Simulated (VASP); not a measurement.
These are HSE06 screened hybrid, VASP's PBE PAW potentials (set 64) (plane waves; VASP 6.6.1) values and carry that method's errors.

VASP ran on this input.

POSCAR:
```
MgSe
1.0
  0.0000000000   2.9958181005   2.9958181005
  2.9958181005   0.0000000000   2.9958181005
  2.9958181005   2.9958181005   0.0000000000
Mg Se
1 1
Cartesian
  0.0000000000   0.0000000000   0.0000000000
  1.4979090503   1.4979090503   1.4979090503
```

**KPOINTS_OPT**
```
named points and PBE's band edges
7
Reciprocal
  0.000000   0.000000   0.000000 1 ! GAMMA
 -0.500000  -0.500000   0.000000 1 ! X
  0.000000   0.000000   0.500000 1 ! L
 -0.500000  -0.250000   0.250000 1 ! W
 -0.375000   0.000000   0.375000 1 ! K
 -0.375000  -0.375000   0.250000 1 ! U
 -0.035710  -0.035710   0.000000 1 ! near an edge
```

### KPOINTS
```
kpoints
0
gamma
6 6 6
0 0 0
```

INCAR:
```
SYSTEM = MgSe
PREC = Accurate
ENCUT = 400
EDIFF = 1E-6
NELM = 60
ALGO = Normal
LREAL = .FALSE.
LASPH = .TRUE.
ISMEAR = 0
SIGMA = 0.05
GGA = PE
HFSCREEN = 0.2
AEXX = 0.25
LHFCALC = .TRUE.
PRECFOCK = Fast
ISYM = 3
LMAXMIX = 4
LWAVE = .FALSE.
LCHARG = .FALSE.
ISIF = 2
```

POTCAR, in this order: Mg Se (PBE.64 set). Program: vasp_std. Read from the step before: WAVECAR.

The resulting files:

**OSZICAR**
```
       N       E                     dE             d eps       ncg     rms          rms(c)
DAV:   1    -0.880567854296E+01   -0.88057E+01   -0.34367E-01   256   0.464E+00    0.170E+00
DAV:   2    -0.880750393036E+01   -0.18254E-02   -0.41828E-03   328   0.550E-01    0.113E+00
DAV:   3    -0.880693384610E+01    0.57008E-03   -0.22610E-04   344   0.119E-01    0.651E-01
DAV:   4    -0.880673362435E+01    0.20022E-03   -0.11439E-04   320   0.768E-02    0.368E-01
DAV:   5    -0.880666911718E+01    0.64507E-04   -0.36518E-05   296   0.459E-02    0.205E-01
DAV:   6    -0.880664779506E+01    0.21322E-04   -0.10405E-05   280   0.266E-02    0.112E-01
DAV:   7    -0.880664130837E+01    0.64867E-05   -0.34771E-06   264   0.162E-02    0.607E-02
DAV:   8    -0.880663947384E+01    0.18345E-05   -0.13366E-06   256   0.103E-02    0.322E-02
DAV:   9    -0.880663906384E+01    0.41001E-06   -0.51012E-07   224   0.635E-03
   1 F= -.88066391E+01 E0= -.88066391E+01  d E =-.146985E-10
       N       E                     dE             ncg
```

**OUTCAR**
```
------------------------ aborting loop because EDIFF is reached ----------------------------------------
  FORCE on cell =-STRESS in cart. coord.  units (eV):
  Direction    XX          YY          ZZ          XY          YZ          ZX
  --------------------------------------------------------------------------------------
  Total       -0.3796099     -0.3796099     -0.3796099     -0.0000000      0.0000000     -0.0000000
  in kB      -11.3102393    -11.3102393    -11.3102393     -0.0000000      0.0000000     -0.0000000
  external PRESSURE =     -11.3102393 kB  Pullay stress =       0.0000000 kB
  volume of cell :       53.77
      direct lattice vectors                 reciprocal lattice vectors
     0.000000000  2.995818101  2.995818101    -0.166899319  0.166899319  0.166899319
     2.995818101  0.000000000  2.995818101     0.166899319 -0.166899319  0.166899319
     2.995818101  2.995818101  0.000000000     0.166899319  0.166899319 -0.166899319
 POSITION                                       TOTAL-FORCE (eV/Angst)
 -----------------------------------------------------------------------------------
      0.00000      0.00000      0.00000        -0.000000      0.000000      0.000000
      1.49791      1.49791      1.49791         0.000000     -0.000000     -0.000000
 -----------------------------------------------------------------------------------
    total drift:                                0.000000      0.000001      0.000001
  FREE ENERGIE OF THE ION-ELECTRON SYSTEM (eV)
  ---------------------------------------------------
  free  energy   TOTEN  =        -8.8066390638 eV

  energy  without entropy=       -8.8066390638  energy(sigma->0) =       -8.80663906

  exchange ACFDT corr.  =         0.00000000  see jH, gK, PRB 81, 115126
```
(Selected blocks of OUTCAR.)

The structure comes from a computed database's MgSe entry (F-43m); how it stands against other phases isn't given here. It was relaxed first.
